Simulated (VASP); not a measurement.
# TiPd (P4/mmm) in VASP: notebook

The runs below take TiPd through single point, with r2SCAN.

Everything below comes from runs of VASP 6.6.1. Logs are shortened: lines on timing, memory, paths and dates and some standing lists are left out, and cuts for length are marked.

### Step 1. The cell of the first run

Symmetry: P4/mmm, No. 123, tetragonal system. The conventional cell has a = 2.824 Å, b = 2.824 Å, c = 3.836 Å, α = 90.00°, β = 90.00°, γ = 90.00°. Within 3.6 Å of Pd (site symmetry 4/mmm) lie 8 Ti at 2.77 Å and 4 Pd at 2.82 Å. Ti (site symmetry 4/mmm) has 8 Pd at 2.77 Å and 4 Ti at 2.82 Å within 3.6 Å.

### Step 2. Single point, r2SCAN

File POSCAR:

```
TiPd
1.0
    3.8360146628      0.0000000000      0.0000000000
    0.0000000000      3.9933095485      0.0000000000
    0.0000000000      0.0000000000      3.9933095485
Pd Ti
2 2
Direct
    0.0000000000      0.0000000000      0.0000000000
    0.0000000000      0.5000000000      0.5000000000
    0.5000000000      0.0000000000      0.5000000000
    0.5000000000      0.5000000000      0.0000000000
```

File INCAR.step1:

```
SYSTEM = TiPd
PREC = Accurate
ENCUT = 520
ISMEAR = 0
SIGMA = 0.1
LREAL = .FALSE.
LASPH = .TRUE.
NELM = 100
NBANDS = 30
GGA = PE
ALGO = Normal
EDIFF = 1E-4
LWAVE = .TRUE.
LCHARG = .FALSE.
```

File INCAR.step2:

```
SYSTEM = TiPd
PREC = Accurate
ENCUT = 520
EDIFF = 1E-6
ISMEAR = 0
SIGMA = 0.1
LREAL = .FALSE.
LASPH = .TRUE.
NELM = 100
ALGO = Normal
ISIF = 2
LWAVE = .FALSE.
LCHARG = .FALSE.
METAGGA = R2SCAN
LMIXTAU = .TRUE.
NBANDS = 30
ISTART = 1
```

File KPOINTS:

```
regular mesh
0
G
  7 6 6
  0 0 0
```

Potentials or basis: VASP PAW PBE potentials, release 64 (Pd, Ti_sv).

Command:

```sh
$ cat potpaw_PBE.64/Pd/POTCAR potpaw_PBE.64/Ti_sv/POTCAR > POTCAR
$ cp INCAR.step1 INCAR
$ mpirun -np 1 vasp_std > vasp.out
$ cp INCAR.step2 INCAR
$ mpirun -np 1 vasp_std > vasp.out
```

OUTCAR:

```text
SYSTEM = TiPd
   PREC = Accurate
   ENCUT = 520
   EDIFF = 1E-6
   ISMEAR = 0
   LREAL = .FALSE.
   LASPH = .TRUE.
   NELM = 100
   ISIF = 2
   METAGGA = R2SCAN
   ISTART = 1

 ion  position               nearest neighbor table
   1  0.000  0.000  0.000-   3 2.77   4 2.77   3 2.77   4 2.77   3 2.77   4 2.77   3 2.77   4 2.77
                             2 2.82   2 2.82   2 2.82   2 2.82
   2  0.000  0.500  0.500-   3 2.77   4 2.77   4 2.77   3 2.77   3 2.77   4 2.77   4 2.77   3 2.77
                             1 2.82   1 2.82   1 2.82   1 2.82
   3  0.500  0.000  0.500-   1 2.77   2 2.77   1 2.77   2 2.77   1 2.77   2 2.77   1 2.77   2 2.77
                             4 2.82   4 2.82   4 2.82   4 2.82
   4  0.500  0.500  0.000-   1 2.77   2 2.77   2 2.77   1 2.77   1 2.77   2 2.77   2 2.77   1 2.77
                             3 2.82   3 2.82   3 2.82   3 2.82

  LATTYP: Found a simple tetragonal cell.
 ALAT       =     3.9933095485
 C/A-ratio  =     0.9606103950

  Lattice vectors:

 A1 = (   0.0000000000,   3.9933095485,   0.0000000000)
 A2 = (   0.0000000000,   0.0000000000,   3.9933095485)
 A3 = (   3.8360146628,   0.0000000000,   0.0000000000)

Analysis of symmetry for initial positions (statically):
=====================================================================
 Subroutine PRICEL returns following result:

  LATTYP: Found a simple tetragonal cell.
 ALAT       =     2.8236962611
 C/A-ratio  =     1.3585082488

  Lattice vectors:

 A1 = (   0.0000000000,   1.9966547743,  -1.9966547742)
 A2 = (   0.0000000000,   1.9966547743,   1.9966547743)
 A3 = (   3.8360146628,   0.0000000000,   0.0000000000)

   2 primitive cells build up your supercell.

 Routine SETGRP: Setting up the symmetry group for a
 simple tetragonal supercell.

 Subroutine GETGRP returns: Found 16 space group operations
 (whereof 16 operations were pure point group operations)
 out of a pool of 16 trial point group operations.

The static configuration has the point symmetry D_4h.

Analysis of symmetry for dynamics (positions and initial velocities):
=====================================================================
 Subroutine PRICEL returns following result:

  LATTYP: Found a simple tetragonal cell.
 ALAT       =     2.8236962611
 C/A-ratio  =     1.3585082488

  Lattice vectors:

 A1 = (   0.0000000000,   1.9966547743,  -1.9966547742)
 A2 = (   0.0000000000,   1.9966547743,   1.9966547743)
 A3 = (   3.8360146628,   0.0000000000,   0.0000000000)

   2 primitive cells build up your supercell.

 Routine SETGRP: Setting up the symmetry group for a
 simple tetragonal supercell.

 Subroutine GETGRP returns: Found 16 space group operations
 (whereof 16 operations were pure point group operations)
 out of a pool of 16 trial point group operations.

The dynamic configuration has the point symmetry D_4h.

 Subroutine INISYM returns: Found 16 space group operations
 (whereof 16 operations are pure point group operations),
 and found     2 'primitive' translations

----------------------------------------------------------------------------------------

                                     Primitive cell

  volume of cell :      30.5855

  direct lattice vectors                    reciprocal lattice vectors
     0.000000000  1.996654774 -1.996654774     0.000000000  0.250418854 -0.250418854
     0.000000000  1.996654774  1.996654774     0.000000000  0.250418854  0.250418854
     3.836014663  0.000000000  0.000000000     0.260687220  0.000000000  0.000000000

  length of vectors
     2.823696261  2.823696261  3.836014663     0.354145739  0.354145739  0.260687220

  position of ions in fractional coordinates (direct lattice)
     0.000000000  0.000000000  0.000000000
     0.500000000  0.500000000  0.500000000

  ion indices of the primitive-cell ions
   primitive index   ion index
                 1           1
                 2           3

----------------------------------------------------------------------------------------

 KPOINTS: regular mesh

Automatic generation of k-mesh.
 Grid dimensions read from file:
 generate k-points for:    7    6    6

 Generating k-lattice:

  Cartesian coordinates                     Fractional coordinates (reciprocal lattice)
     0.037241031  0.000000000  0.000000000     0.142857143  0.000000000  0.000000000
     0.000000000  0.041736476  0.000000000     0.000000000  0.166666667  0.000000000
     0.000000000  0.000000000  0.041736476     0.000000000  0.000000000  0.166666667

  Length of vectors
     0.037241031  0.041736476  0.041736476

  Shift w.r.t. Gamma in fractional coordinates (k-lattice)
     0.000000000  0.000000000  0.000000000

 Subroutine IBZKPT returns following result:
 ===========================================

 Found     40 irreducible k-points:

 Following reciprocal coordinates:
            Coordinates               Weight
  0.000000  0.000000  0.000000      1.000000
  0.142857  0.000000  0.000000      2.000000
  0.285714  0.000000  0.000000      2.000000
  0.428571  0.000000  0.000000      2.000000
  0.000000  0.166667  0.000000      4.000000
  0.142857  0.166667  0.000000      8.000000
[... 16 lines left out ...]
  0.285714  0.333333  0.166667     16.000000
  0.428571  0.333333  0.166667     16.000000
 [... further k-points ...]
   k-points           NKPTS =     40   k-points in BZ     NKDIM =     40   number of bands    NBANDS=     30
   number of dos      NEDOS =    301   number of ions     NIONS =      4
   total plane-waves  NPLWV =  27000
   dimension x,y,z NGX =    30 NGY =   30 NGZ =   30
   dimension x,y,z NGXF=    60 NGYF=   60 NGZF=   60
   ions per type =               2   2
   NGX,Y,Z   is equivalent  to a cutoff of  13.00, 12.49, 12.49 a.u.
   NGXF,Y,Z  is equivalent  to a cutoff of  26.00, 24.98, 24.98 a.u.
 SYSTEM =  TiPd
   PREC   = accura    normal or accurate (medium, high low for compatibility)
   ISTART =      1    job   : 0-new  1-cont  2-samecut
   ICHARG =      0    charge: 1-file 2-atom 10-const
   ISPIN  =      1    spin polarized calculation?
   LNONCOLLINEAR =      F non collinear calculations
   LSORBIT =      F    spin-orbit coupling
   LASPH  =      T    aspherical Exc in radial PAW
   ENCUT  =  520.0 eV  38.22 Ry    6.18 a.u.   7.13  7.42  7.42*2*pi/ulx,y,z
   NELM   =    100;   NELMIN=  2; NELMDL=  0     # of ELM steps
   EDIFF  = 0.1E-05   stopping-criterion for ELM
   LREAL  =      F    real-space projection
   EDIFFG = 0.1E-04   stopping-criterion for IOM
   NSW    =      0    number of steps for IOM
   IBRION =     -1    ionic relax: 0-MD 1-quasi-New 2-CG
   NFREE  =      0    steps in history (QN), initial steepest desc. (CG)
   ISIF   =      2    stress and relaxation
   ISYM   =      2    0-nonsym 1-usesym 2-fastsym
   POTIM  = 0.5000    time-step for ionic-motion
   TEBEG  =    0.0;   TEEND  =   0.0 temperature during run
   PSTRESS=    0.0 pullay stress
   NELECT =      44.0000    total number of electrons
   NUPDOWN=      -1.0000    fix difference up-down
   EMIN   =  10.00;   EMAX   =-10.00  energy-range for DOS
   EFERMI =   0.00;   METHOD = LEGACY
   ISMEAR =     0;   SIGMA  =   0.10  broadening in eV -4-tet -1-fermi 0-gaus
   EFERMI_NEDOS =   21; number of points for ismear=-14 and -15
   IALGO  =     38    algorithm
   IMIX   =      4    mixing-type and parameters
     AMIX     =   0.40;   BMIX     =  1.00
     AMIX_MAG =   1.60;   BMIX_MAG =  1.00
  volume/ion in A,a.u.               =      15.29       103.20
  Fermi-wavevector in a.u.,A,eV,Ry     =   1.466821  2.771889 29.273785  2.151563
  Thomas-Fermi vector in A             =   2.582512
   LORBIT       =      0    0 simple, 1 ext, 2 COOP (PROOUT), +10 PAW based schemes
   METAGGA = R2SCAN    functional components
   LHFCALC =     F    Hartree Fock is set to
   AEXX    =    0.0000 exact exchange contribution
   IVDW    =     0    specifies the selected vdW correction
   LEPSILON=     F    determine dielectric tensor
   LRPA    =     F    only Hartree local field effects (RPA)
 non-spin polarized calculation
 Gauss-broadening in eV      SIGMA  =   0.10
  energy-cutoff  :      520.00
  volume of cell :       61.17
 maximum number of plane-waves:      1679
 NGX is ok and might be reduce to    30
   NGX = 15   NGY = 15   NGZ = 15

 number of electron      43.9999989 magnetization

 Free energy of the ion-electron system (eV)
  ---------------------------------------------------
  ext. energy  EPLUGINS =         0.00000000
  ---------------------------------------------------
  free energy    TOTEN  =       -73.95362550 eV

  energy without entropy =      -73.92660174  energy(sigma->0) =      -73.94011362

 E-fermi :  10.1095     XC(G=0): -13.6038

 val. band max:       10.1049427129   @ k =   0.1429   0.3333   0.3333
 cond. band min:      10.1095687101   @ k =   0.4286   0.3333   0.1667
 fundamental gap:      0.0046259972
 Fermi energy:        10.1095337028

 k-point     1 :       0.0000    0.0000    0.0000
  band No.  band energies     occupation
      1     -49.3974      2.00000
      2     -49.2803      2.00000
      3     -24.7325      2.00000
      4     -24.7325      2.00000
      5     -24.6574      2.00000
      6     -24.5525      2.00000
[... 22 lines left out ...]
     29      12.9009      0.00000
     30      13.2656      0.00000

 k-point     2 :       0.1429    0.0000    0.0000
  band No.  band energies     occupation
      1     -49.3969      2.00000
      2     -49.2800      2.00000
      3     -24.7333      2.00000
      4     -24.7333      2.00000
      5     -24.6638      2.00000
      6     -24.5569      2.00000
[... 22 lines left out ...]
     29      13.2399      0.00000
     30      13.9642      0.00000

 k-point     3 :       0.2857    0.0000    0.0000
  band No.  band energies     occupation
      1     -49.3959      2.00000
      2     -49.2796      2.00000
      3     -24.7352      2.00000
      4     -24.7352      2.00000
      5     -24.6782      2.00000
      6     -24.5666      2.00000
[... 22 lines left out ...]
     29      13.1820      0.00000
     30      13.9661      0.00000

 k-point     4 :       0.4286    0.0000    0.0000
  band No.  band energies     occupation
      1     -49.3951      2.00000
      2     -49.2792      2.00000
      3     -24.7367      2.00000
      4     -24.7367      2.00000
      5     -24.6898      2.00000
      6     -24.5744      2.00000
[... 616 lines left out ...]
     29      12.6368      0.00000
     30      12.8407      0.00000

 k-point    23 :       0.2857    0.3333    0.1667
  band No.  band energies     occupation
      1     -49.3626      2.00000
      2     -49.3122      2.00000
      3     -24.7370      2.00000
      4     -24.6447      2.00000
      5     -24.5962      2.00000
      6     -24.5591      2.00000
[... 22 lines left out ...]
     29      12.7828      0.00000
     30      13.5436      0.00000

 k-point    24 :       0.4286    0.3333    0.1667
  band No.  band energies     occupation
      1     -49.3622      2.00000
      2     -49.3120      2.00000
      3     -24.7360      2.00000
      4     -24.6523      2.00000
      5     -24.6023      2.00000
      6     -24.5577      2.00000
[... 22 lines left out ...]
     29      12.7818      0.00000
     30      13.2538      0.00000

 [... further k-points ...]
[... 5 lines left out ...]
  --------------------------------------------------------------------------------------
  -------------------------------------------------------------------------------------
  Total        0.2479303      0.2375790      0.2375790      0.0000000      0.0000000     -0.0000000
  in kB        6.4937272      6.2226075      6.2226075      0.0000000      0.0000000     -0.0000000
  external PRESSURE =       6.3129807 kB  Pullay stress =       0.0000000 kB

 VOLUME and BASIS-vectors are now :
 -----------------------------------------------------------------------------
  energy-cutoff  :      520.00
  volume of cell :       61.17
      direct lattice vectors                 reciprocal lattice vectors
     3.836014663  0.000000000  0.000000000     0.260687220  0.000000000  0.000000000
     0.000000000  3.993309549  0.000000000     0.000000000  0.250418854  0.000000000
     0.000000000  0.000000000  3.993309549     0.000000000  0.000000000  0.250418854

 POSITION                                       TOTAL-FORCE (eV/Angst)
 -----------------------------------------------------------------------------------
      0.00000      0.00000      0.00000         0.000000      0.000000      0.000000
      0.00000      1.99665      1.99665         0.000000      0.000000      0.000000
      1.91801      0.00000      1.99665        -0.000000      0.000000     -0.000000
      1.91801      1.99665      0.00000        -0.000000      0.000000      0.000000
 -----------------------------------------------------------------------------------
    total drift:                                0.000000      0.000000     -0.000000

  FREE ENERGIE OF THE ION-ELECTRON SYSTEM (eV)
  ---------------------------------------------------
  free  energy   TOTEN  =       -73.9536255009 eV

  energy  without entropy=      -73.9266017443  energy(sigma->0) =      -73.94011362
```

Run time: 3.7 min. Hardware: 1 thread of Intel Xeon Platinum 8488C (Sapphire Rapids), shared host; peak memory 0.21 GiB.

Results:

| Property | Result |
| --- | --- |
| Free energy | -73.9536 eV |
| Pressure | 0.6 GPa |
| Band gap on the k mesh | zero (band 22 reaches 10.87 eV, above the bottom of band 23 at 9.04 eV) |

Levels at points of the mesh, in eV from the Fermi level:
```csv
k point,band 19,band 20,band 21,band 22,band 23,band 24,band 25,band 26
"(0.00, 0.00, 0.00)",-1.05,-0.48,0.44,0.74,2.36,2.36,2.44,2.44
"(0.00, 0.50, 0.00)",-2.84,-2.84,0.67,0.67,0.73,0.73,1.30,1.30
"(0.00, 0.50, 0.50)",-2.64,-2.64,-0.85,-0.85,-0.47,-0.47,1.10,1.10
```

Caveat: the PAW data sets were made with another functional, which shifts forces and pressure a little.

### Step 3. Single point, r2SCAN

File POSCAR:

```
TiPd
1.0
    3.7987946652      0.0000000000      0.0000000000
    0.0000000000      4.0167669501      0.0000000000
    0.0000000000      0.0000000000      4.0167669501
Pd Ti
2 2
Direct
    0.0000000000      0.0000000000      0.0000000000
    0.0000000000      0.5000000000      0.5000000000
    0.5000000000      0.0000000000      0.5000000000
    0.5000000000      0.5000000000      0.0000000000
```

File INCAR.step1:

```
PREC = Accurate
ENCUT = 520
ISMEAR = 0
SIGMA = 0.1
LREAL = False
LASPH = True
NELM = 100
NBANDS = 30
GGA = PE
ALGO = Normal
EDIFF = 1E-4
LWAVE = True
LCHARG = False
```

File INCAR.step2:

```
PREC = Accurate
ENCUT = 520
EDIFF = 1E-7
ISMEAR = 0
SIGMA = 0.1
LREAL = False
LASPH = True
NELM = 100
ALGO = Normal
ISIF = 2
LWAVE = False
LCHARG = False
METAGGA = R2SCAN
LMIXTAU = True
NBANDS = 30
ISTART = 1
```

File KPOINTS:

```
regular mesh
0
Gamma
  6 6 6
```

Potentials or basis: VASP PAW PBE potentials, release 64 (Pd, Ti_sv).

Command:

```sh
$ cat potpaw_PBE.64/Pd/POTCAR potpaw_PBE.64/Ti_sv/POTCAR > POTCAR
$ cp INCAR.step1 INCAR
$ mpirun -np 1 vasp_std > vasp.out
$ cp INCAR.step2 INCAR
$ mpirun -np 1 vasp_std > vasp.out
```

Run time: 3.7 min. Hardware: 1 thread of Intel Xeon Platinum 8488C (Sapphire Rapids), shared host; peak memory 0.21 GiB.

It converged, with:

* Free energy: -73.9277 eV
* Pressure: 0.6 GPa
* Band gap on the k mesh: zero (band 22 reaches 10.91 eV, above the bottom of band 23 at 8.95 eV)

Stress tensor (GPa, compression positive):
```
0.54 0.00 0.00
0.00 0.63 0.00
0.00 0.00 0.63
```

Levels at points of the mesh, in eV from the Fermi level:
```csv
k point,band 18,band 19,band 20,band 21,band 22,band 23,band 24,band 25,band 26,band 27
"(0.00, 0.00, 0.00)",-2.17,-1.13,-0.45,0.41,0.78,2.30,2.30,2.37,2.37,2.63
"(0.50, 0.00, 0.00)",-2.62,-2.31,-2.10,-1.22,-1.22,-1.17,-1.12,1.36,1.66,1.66
"(0.00, 0.50, 0.00)",-3.88,-2.90,-2.90,0.67,0.67,0.71,0.71,1.27,1.27,1.43
"(0.50, 0.50, 0.00)",-3.33,-2.95,-2.95,-1.62,-1.62,0.92,0.92,1.03,1.03,1.59
"(0.00, 0.50, 0.50)",-2.93,-2.69,-2.69,-0.81,-0.81,-0.49,-0.49,0.99,0.99,1.42
"(0.50, 0.50, 0.50)",-3.21,-0.10,-0.10,0.05,0.05,0.14,0.14,0.25,0.25,2.33
```

Caveat: the PAW data sets were made with another functional, which shifts forces and pressure a little.
